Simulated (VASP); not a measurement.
Given:

```xyz
2
Lattice="0.0000 3.1920 3.1920 3.1920 0.0000 3.1920 3.1920 3.1920 0.0000" Properties=species:S:1:pos:R:3 pbc="T T T"
K      0.0000    -0.1000     0.0000
Cl     3.1920     3.1920     3.1920
```

These are PBE GGA, VASP's PBE PAW potentials (set 64) (plane waves; VASP 6.6.1) values and carry that method's errors. Numerical set-up: 480 eV cut-off, 8×8×8 Γ-centred mesh, Gaussian smearing of 0.050 eV, potentials K_sv Cl.

Problem. Predict the energy per atom (σ→0), largest force, band gap (on the k-mesh) with the smallest direct gap where there is one.

Solution. 
```
Property                                     Result
-----------------------------------  --------------
band gap (on the k-mesh)                    5.04 eV
smallest direct gap (on the k-mesh)         5.04 eV
energy per atom (σ→0)                -3.403 eV/atom
largest force                            0.113 eV/Å
```

The absolute energy has meaning only against runs of the same code, potentials and settings.

The compound is KCl in the rock salt structure. This cell was strained or had an atom moved on purpose.
